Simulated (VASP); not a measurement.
Set up this calculation in VASP 6.6.1, as the native input.

```
Task                   : relaxation of cell and atoms
Functional             : r2SCAN
Potentials or basis    : VASP PAW PBE potentials, release 64 (Y_sv, S)
Cutoff                 : 600 eV
k mesh                 : 6 × 6 × 6
Occupations            : fermi-dirac, width 0.05 eV
Spin                   : no spin polarisation
Dipole correction      : no
Further INCAR settings : ALGO = Normal; EDIFF = 1e-06; IBRION = 2; EDIFFG = -0.01; NSW = 60; ISIF = 3
```

YS:

```xyz
2
Lattice="0.0000 2.7150 2.7150 2.7150 0.0000 2.7150 2.7150 2.7150 0.0000" Properties=species:S:1:pos:R:3 pbc="T T T"
Y     0.0000    0.0000    0.0000
S     2.7150    2.7150    2.7150
```

The cell was built by a generator and needn't be a form met in nature.

The input as run:

POSCAR

```
YS
1.0
    0.0000000000      2.7150000000      2.7150000000
    2.7150000000      0.0000000000      2.7150000000
    2.7150000000      2.7150000000      0.0000000000
Y S
1 1
Direct
    0.0000000000      0.0000000000      0.0000000000
    0.5000000000      0.5000000000      0.5000000000
```

INCAR.step1

```
PREC = Accurate
ENCUT = 600
ISMEAR = -1
SIGMA = 0.05
LREAL = False
LASPH = True
NELM = 60
GGA = PE
ALGO = Normal
EDIFF = 1E-4
LWAVE = True
LCHARG = False
```

INCAR.step2

```
PREC = Accurate
ENCUT = 600
EDIFF = 1E-6
ISMEAR = -1
SIGMA = 0.05
LREAL = False
LASPH = True
NELM = 60
ALGO = Normal
ISIF = 3
LWAVE = False
LCHARG = False
METAGGA = R2SCAN
LMIXTAU = True
IBRION = 2
NSW = 60
EDIFFG = -0.01
ISTART = 1
```

KPOINTS

```
regular mesh
0
Gamma
  6 6 6
```

Potentials or basis: VASP PAW PBE potentials, release 64 (Y_sv, S).

Run with:

```console
$ cat potpaw_PBE.64/Y_sv/POTCAR potpaw_PBE.64/S/POTCAR > POTCAR
$ cp INCAR.step1 INCAR
$ mpirun -np 1 vasp_std > vasp.out
$ cp INCAR.step2 INCAR
$ mpirun -np 1 vasp_std > vasp.out
```

It gave:

```json
{
  "Relaxed volume": "21.07 Å³/atom",
  "Relaxed cell": "a = 3.906 Å, b = 3.906 Å, c = 3.906 Å, α = 60.00°, β = 60.00°, γ = 60.00°",
  "Space group after relaxing (to 0.05 Å)": "Fm-3m (No. 225)",
  "Energy gained by relaxing": "17.7 meV/atom",
  "Ionic steps": "3",
  "Pressure after relaxing": "0.0 GPa",
  "Band gap on the k mesh": "none (metal or under the smearing width)"
}
```

Caveat: the PAW data sets were made with another functional, which shifts forces and pressure a little.

Wall time 89 s on 1 thread of AMD EPYC 9R45 96-Core Processor (Zen 5), with other jobs on the host, peak memory 0.19 GiB.
